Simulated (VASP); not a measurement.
# Gap, carriers and strain in PbC, part 3 of 3

Aim: the gap of PbC, the masses at its band edges and their response to strain. The cell is generated by rule, not measured, and may not be a known phase.

VASP 6.6.1, plane waves and PAW; the level of theory is named at each step.

Still holding for the runs below: The k-mesh is coarse for a metal.

So far. Step 3 (Bands on a dense mesh): At 2.1 GPa the cell is away from the equilibrium volume of this level: left free, it would expand.

The structure was built from a prototype and need not be the compound's stable phase.

## Step 6: Bands with HSE06

This step: HSE06; plane waves and PAW (Pb_d, C); invented cell (VASP 6.6.1).

A quarter of screened exact exchange corrects much of the semilocal gap error; its cost forces a coarser mesh.

File INCAR:

```
SYSTEM = PbC
PREC = Accurate
ENCUT = 520
EDIFF = 1E-06
NELM = 100
ISMEAR = 0
SIGMA = 0.02
LREAL = .FALSE.
ALGO = Normal
LHFCALC = .TRUE.
AEXX = 0.25
GGA = PE
HFSCREEN = 0.2
LASPH = .TRUE.
NBANDS = 15
PRECFOCK = Fast
LORBIT = 11
LWAVE = .FALSE.
LCHARG = .FALSE.
KPAR = 4
ISIF = 2
```

File POSCAR:

```
PbC
1.0
    0.0000000000      2.5980800000      2.5980800000
    2.5980800000      0.0000000000      2.5980800000
    2.5980800000      2.5980800000      0.0000000000
Pb C
1 1
Direct
    0.0000000000      0.0000000000      0.0000000000
    0.2500000000      0.2500000000      0.2500000000
```

File KPOINTS:

```
Automatic mesh
0
Gamma
6 6 6
0 0 0
```

File KPOINTS_OPT:

```
Line mode
8
Line-mode
Reciprocal
  0.00000000   0.00000000   0.00000000 GAMMA
  0.50000000   0.00000000   0.50000000 X

  0.50000000   0.00000000   0.50000000 X
  0.50000000   0.25000000   0.75000000 W

  0.50000000   0.25000000   0.75000000 W
  0.37500000   0.37500000   0.75000000 K

  0.37500000   0.37500000   0.75000000 K
  0.00000000   0.00000000   0.00000000 GAMMA

  0.00000000   0.00000000   0.00000000 GAMMA
  0.50000000   0.50000000   0.50000000 L

  0.50000000   0.50000000   0.50000000 L
  0.62500000   0.25000000   0.62500000 U

  0.62500000   0.25000000   0.62500000 U
  0.50000000   0.25000000   0.75000000 W

  0.50000000   0.25000000   0.75000000 W
  0.50000000   0.50000000   0.50000000 L

  0.50000000   0.50000000   0.50000000 L
  0.37500000   0.37500000   0.75000000 K

  0.62500000   0.25000000   0.62500000 U
  0.50000000   0.00000000   0.50000000 X
```

PAW data sets: Pb_d and C (LDA family, release 64).

The run starts from files that an earlier step left in the folder.

Started as:

```console
mpirun -np 4 vasp_std
```

Output:

```text
[banner, memory and clock lines left out]
running    4 mpi-ranks, on    1 nodes
 distrk:  each k-point on    1 cores,    4 groups
 distr:  one band on    1 cores,    1 groups

 POSCAR found type information on POSCAR PbC
 POSCAR found :  2 types and       2 ions
 [... a notice as in an earlier step ...]

 LDA part: xc-table for (Slater+PW92), standard interpolation
 found WAVECAR, reading the header
 POSCAR, INCAR and KPOINTS ok, starting setup
 FFT: planning ... GRIDC
 FFT: planning ... GRID_SOFT
 FFT: planning ... GRID
 reading WAVECAR
 the WAVECAR file was read successfully
 initial charge from wavefunction
 entering main loop
       N       E                     dE             d eps       ncg     rms          rms(c)
DAV:   1    -0.116803900740E+02   -0.11680E+02   -0.43994E-01   585   0.938E+00    0.625E-01
DAV:   2    -0.116841125394E+02   -0.37225E-02   -0.23633E-02   543   0.140E+00    0.366E-01
DAV:   3    -0.116839185391E+02    0.19400E-03   -0.24869E-03   613   0.566E-01    0.204E-01
DAV:   4    -0.116837308111E+02    0.18773E-03   -0.23976E-04   564   0.147E-01    0.112E-01
DAV:   5    -0.116836749331E+02    0.55878E-04   -0.73499E-05   641   0.785E-02    0.636E-02
DAV:   6    -0.116836676826E+02    0.72504E-05   -0.20034E-05   616   0.425E-02    0.360E-02
DAV:   7    -0.116836651553E+02    0.25274E-05   -0.35534E-06   566   0.213E-02    0.205E-02
DAV:   8    -0.116836656980E+02   -0.54277E-06   -0.14775E-06   465   0.105E-02
   1 F= -.11683666E+02 E0= -.11683594E+02  d E =-.142830E-03
 Start KPOINTS_OPT (optional k-point list driver)
k-point batch [1-16\80]
       N       E                     dE             ncg
DAV:   1     0.106239902923E+04   -0.77913E+04      487
DAV:   2    -0.151692202485E+04   -0.25793E+04      529
DAV:   3    -0.168347571009E+04   -0.16655E+03      571
DAV:   4    -0.168853066807E+04   -0.50550E+01      627
DAV:   5    -0.168868415479E+04   -0.15349E+00      716
DAV:   6    -0.168869090040E+04   -0.67456E-02      740
DAV:   7    -0.168869105829E+04   -0.15789E-03      732
DAV:   8    -0.168869106305E+04   -0.47660E-05      557
DAV:   9    -0.168869106320E+04   -0.14540E-06      541
[...]
k-point batch [65-80\80]
       N       E                     dE             ncg
DAV:   1     0.977638627089E+03   -0.10573E+05      480
DAV:   2    -0.156820113356E+04   -0.25458E+04      543
DAV:   3    -0.173815483461E+04   -0.16995E+03      564
DAV:   4    -0.174284230975E+04   -0.46875E+01      649
DAV:   5    -0.174299918112E+04   -0.15687E+00      745
DAV:   6    -0.174300592612E+04   -0.67450E-02      776
DAV:   7    -0.174300604713E+04   -0.12100E-03      745
DAV:   8    -0.174300604822E+04   -0.10979E-05      577
DAV:   9    -0.174300604833E+04   -0.10303E-06      562
```

Run time: 12 min. Hardware: 4 MPI ranks of AMD EPYC 9R45, shared host; peak memory 1.2 GiB; 49 min of CPU time.

Parts of OUTCAR (step 6):

```text
   k-points           NKPTS =     16   k-points in BZ     NKDIM =    216   number of bands    NBANDS=     15

   NELECT =      18.0000    total number of electrons

  exchange ACFDT corr.  =         0.00000000  see jH, gK, PRB 81, 115126

 E-fermi :   7.3040

 k-point     1 :       0.0000    0.0000    0.0000
  band No.  band energies     occupation
    ...
      6      -8.6099      2.00000
      7       6.8207      2.00000
      8       7.2978      1.34183
      9       7.2979      1.33241
     10       7.2981      1.32576
     11      13.8466      0.00000
     12      13.8466      0.00000
     13      13.8466      0.00000
     14      17.9167      0.00000
     15      21.0622      0.00000

  Total        0.8031642      0.8031642      0.8031642      0.0000000      0.0000000     -0.0000000
  in kB       36.6882802     36.6882802     36.6882802      0.0000000      0.0000000     -0.0000000
  external PRESSURE =      36.6882802 kB  Pullay stress =       0.0000000 kB

 POSITION                                       TOTAL-FORCE (eV/Angst)
 -----------------------------------------------------------------------------------
      0.00000      0.00000      0.00000        -0.000000      0.000000      0.000000
      1.29904      1.29904      1.29904         0.000000     -0.000000     -0.000000
 -----------------------------------------------------------------------------------
    total drift:                               -0.000157      0.000208     -0.000033

  FREE ENERGIE OF THE ION-ELECTRON SYSTEM (eV)
  ---------------------------------------------------
  free  energy   TOTEN  =       -11.6836656980 eV

  energy  without entropy=      -11.6835228684  energy(sigma->0) =      -11.68359428

[... 7 parts as in an earlier step ...]

[... 9 further parts left out ...]
```

This step gave:

| Quantity | Value |
| --- | --- |
| SCF cycles | 8 |
| free energy (TOTEN) | -11.68 eV |
| energy at zero smearing | -11.68 eV |
| Fermi energy | 7.304 eV |
| pressure | 3.669 GPa |

The electronic bands at the labelled points (eV, zero at the Fermi level; # counts the bands kept):

```csv
point,#1,#2,#3,#4,#5,#6,#7
Γ,-0.48,-0.01,-0.01,-0.01,6.54,6.54,6.54
0.57 of the way,-5.58,-2.41,-2.41,2.86,3.44,8.87,9.25
X,-9.39,-3.51,-3.51,2.07,3.25,9.43,11.23
0.57 of the way,-9.34,-4.19,-3.94,3.58,4.25,9.05,9.13
W,-9.30,-4.56,-4.19,4.96,5.10,7.27,8.85
0.43 of the way,-9.20,-4.77,-3.65,4.14,5.08,7.92,9.13
K,-9.14,-4.95,-2.91,3.05,5.06,9.00,9.83
0.43 of the way,-6.28,-3.54,-1.12,3.16,5.92,6.53,7.85
Γ,-0.48,-0.01,-0.01,-0.01,6.54,6.54,6.54
0.57 of the way,-5.81,-0.97,-0.97,1.53,6.23,7.40,7.40
L,-8.95,-1.47,-1.47,1.40,7.15,7.40,7.40
0.43 of the way,-8.79,-3.32,-1.92,2.88,5.68,7.93,8.13
U,-9.14,-4.95,-2.91,3.05,5.06,9.00,9.83
0.43 of the way,-9.17,-4.85,-3.38,3.73,5.07,8.29,9.27
W,-9.30,-4.56,-4.19,4.96,5.10,7.27,8.85
0.57 of the way,-8.75,-3.62,-2.17,3.27,5.51,7.50,8.71
L,-8.95,-1.47,-1.47,1.40,7.15,7.40,7.40
0.43 of the way,-8.79,-3.32,-1.92,2.88,5.68,7.93,8.13
K,-9.14,-4.95,-2.91,3.05,5.06,9.00,9.83
jump to U,-9.14,-4.95,-2.91,3.05,5.06,9.00,9.83
0.57 of the way,-9.37,-3.99,-3.39,2.44,3.65,9.35,10.86
X,-9.39,-3.51,-3.51,2.07,3.25,9.43,11.23
```

Of the projections kept (Pb, C), the largest for each band there; the rest of the weight can lie on other orbitals:

```
point       #1       #2       #3       #4       #5       #6       #7
    Γ   C 0.59   C 0.73   C 0.73   C 0.73  Pb 0.98  Pb 0.98  Pb 0.98
    X  Pb 0.86   C 0.52   C 0.52  Pb 0.72  Pb 0.64   C 0.86   C 0.52
    W  Pb 0.86  Pb 0.57  Pb 0.52   C 0.61   C 0.63  Pb 0.73   C 0.57
    K  Pb 0.80  Pb 0.57   C 0.54  Pb 0.67   C 0.63   C 0.77  Pb 0.59
    Γ   C 0.59   C 0.73   C 0.73   C 0.73  Pb 0.98  Pb 0.98  Pb 0.98
    L  Pb 0.69   C 0.61   C 0.61  Pb 0.59   C 0.79  Pb 0.87  Pb 0.87
```

The electronic bands as a text plot (rows in eV, shown from -8.0 to 6.5 only):

```
    6.2 |*                  **  ****  *    *          *
    5.6 | *               ******    **      **       *    ***
    5.0 |  *         *****                    *******        **
    4.4 |           *  *                         *  *
    3.8 |   *      **      *                    *              *
    3.2 |    *******    *** **               ***     *     **** *
    2.6 |   ****              *             *         *   *    *
    2.0 |  *    ***            *           *           *        *
    1.4 |                           *******             **
    0.8 | *                     ** *
    0.2 |*                      ****
   -0.4 |**                   ***** **
   -1.0 |  *                ** *      **
   -1.6 | * *              *    ** *    *****         *****
   -2.2 |    **           *   *            * *       *     **
   -2.8 |  *   *        **          *         **      *      **
   -3.5 |       ***    *    ** *            *   *   **    *    **
   -4.1 |   *      ****              *           ***       *   *
   -4.7 |            ***** *  *              ********       ***
   -5.3 |                 *
   -5.9 |    **                       *
   -6.5 |                   **
   -7.1 |      *                       *
   -7.7 |                  *
         Γ       X    W  K        Γ      L     U  W     L   K|U X
```

Of the bands kept, 1 crosses the Fermi level on this path.

## Step 7: Outcome

- gap, LDA: none
- gap with spin-orbit coupling: none
- gap, HSE06 without spin-orbit coupling: none

**Reading.** At this level the bands overlap or touch. Masses were not obtained, since there is no gap at this level. The strain response was not obtained, since there is no gap at this level.

[Lines on the potential files, build, host, timing and source positions are cut from VASP's logs without a mark.]

[Logs are printed without paths, hosts, clocks, repeated set-up lines and the standing remarks that a program may print on its own settings, such as how far it seeks lower states.]

[Hosts, paths, dates, database ids (printed as entryN), source tags and the programs' standing remarks are cut or masked in the printed files.]

[In band tables of VASP the shares of atoms and orbitals are scaled to a sum of 1 inside the atoms' spheres.]
